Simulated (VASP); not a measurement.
Level of theory: PBE GGA, VASP's PBE PAW potentials (set 64) (plane waves; VASP 6.6.1).

Input for VASP

INCAR:
```
SYSTEM  =  TiN
PREC  =  Accurate; ENCUT  =  520; LREAL  =  .FALSE.
LASPH  =  .TRUE.
EDIFF  =  1E-7; NELM  =  100; ALGO  =  Normal
LMAXMIX  =  4
ISMEAR  =  -5
GGA  =  PE
ISIF  =  2
LWAVE  =  .FALSE.; LCHARG  =  .TRUE.; LORBIT  =  11
NEDOS  =  601
```

File POSCAR:
```
TiN
1
    0.0000000000     2.1246981812     2.1246981812
    2.1246981812     0.0000000000     2.1246981812
    2.1246981812     2.1246981812     0.0000000000
Ti N
1 1
Direct
  0.0000000000   0.0000000000   0.0000000000
  0.5000000000   0.5000000000   0.5000000000
```

KPOINTS:
```
Regular mesh
0
Gamma
17 17 17
0 0 0
```

POTCAR, in this order: Ti_sv N (PBE.64 set). Program: vasp_std.

**Question.** What will the output report for the number of irreducible k-points (NKPTS), number of bands (NBANDS), largest plane-wave count, number of space-group operations, FFT grid (NGX, NGY, NGZ)?

**Answer.** 
```yaml
number of irreducible k-points (NKPTS): 165
number of bands (NBANDS): 12
largest_plane_wave_count: 534
number_of_space_group_operations: 48
FFT grid (NGX, NGY, NGZ): 24 × 24 × 24
```

The structure was generated: TiN was put into the rock salt type (Fm-3m), which is its known phase. It was relaxed first, which changed the volume by -38 % because the generated starting cell was far too large. The electron count is odd and the run is not spin-polarised, which forces a metal.
